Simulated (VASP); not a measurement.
Calculation: PBEsol GGA, VASP's PBE PAW potentials (set 64) (plane waves; VASP).

A VASP calculation is set up with these files.

File KPOINTS:
```
Automatic mesh
0
Gamma
1 1 1
0 0 0
```

### POSCAR
```
H atom
1
   12.0000000000     0.0000000000     0.0000000000
    0.0000000000    12.5000000000     0.0000000000
    0.0000000000     0.0000000000    13.0000000000
H
1
Direct
  0.0000000000   0.0000000000   0.0000000000
```

### INCAR
```
NUPDOWN = 1
ISPIN = 2   # spin-polarised
LREAL = .False.
GGA = PS   # PBEsol
LASPH = .True.
LORBIT = 10
EDIFF = 1E-6   # SCF stop (eV)
ENCUT = 520   # plane-wave cut-off (eV)
SYSTEM = H atom
ISYM = 0
SIGMA = 0.01   # width (eV)
PREC = Normal
NELM = 200   # most electronic steps
ALGO = All
ISMEAR = 0   # Gaussian
MAGMOM = 1
LCHARG = .False.
LWAVE = .False.
```

POTCAR, in this order: H (PBE.64 set). Program: vasp_gam. Read from the step before: WAVECAR.

Output

OSZICAR:
```
       N       E                     dE             d eps       ncg     rms           ort
SDA:   1    -0.942994057570E+00   -0.94299E+00    0.00000E+00     5   0.586E-02   0.000E+00
CGA:   2    -0.945514003733E+00   -0.25199E-02   -0.25177E-02     5   0.251E-03   0.110E-04
CGA:   3    -0.945601793247E+00   -0.87790E-04   -0.87783E-04     5   0.221E-04   0.621E-07
CGA:   4    -0.945609413971E+00   -0.76207E-05   -0.76219E-05     5   0.254E-05  -0.169E-07
CGA:   5    -0.945610448021E+00   -0.10340E-05   -0.10349E-05     5   0.534E-06  -0.530E-08
CGA:   6    -0.945610708605E+00   -0.26058E-06   -0.26050E-06     5   0.104E-06   0.555E-09
   1 F= -.94561071E+00 E0= -.94561071E+00  d E =-.539951E-13  mag=     1.0000
```

OUTCAR:
```
------------------------ aborting loop because EDIFF is reached ----------------------------------------
  FORCE on cell =-STRESS in cart. coord.  units (eV):
  Direction    XX          YY          ZZ          XY          YZ          ZX
  --------------------------------------------------------------------------------------
  Total       -0.0090361     -0.0088877     -0.0088949      0.0000000     -0.0000000      0.0000000
  in kB       -0.0074244     -0.0073024     -0.0073083      0.0000000     -0.0000000      0.0000000
  external PRESSURE =      -0.0073450 kB  Pullay stress =       0.0000000 kB
  volume of cell :     1950.00
      direct lattice vectors                 reciprocal lattice vectors
    12.000000000  0.000000000  0.000000000     0.083333333  0.000000000  0.000000000
     0.000000000 12.500000000  0.000000000     0.000000000  0.080000000  0.000000000
     0.000000000  0.000000000 13.000000000     0.000000000  0.000000000  0.076923077
 POSITION                                       TOTAL-FORCE (eV/Angst)
 -----------------------------------------------------------------------------------
      0.00000      0.00000      0.00000         0.000000     -0.000000     -0.000000
 -----------------------------------------------------------------------------------
    total drift:                                0.000000     -0.000000     -0.000000
  FREE ENERGIE OF THE ION-ELECTRON SYSTEM (eV)
  ---------------------------------------------------
  free  energy   TOTEN  =        -0.9456107086 eV

  energy  without entropy=       -0.9456107086  energy(sigma->0) =       -0.94561071

 total charge

# of ion       s       p       d       tot
------------------------------------------
    1        0.372   0.000   0.000   0.372

 magnetization (x)

# of ion       s       p       d       tot
------------------------------------------
    1        0.372   0.000   0.000   0.372
```
(Selected blocks of OUTCAR.)

The atom is in its ground state, with its one electron in 1s.

The cell is a free atom in a box.
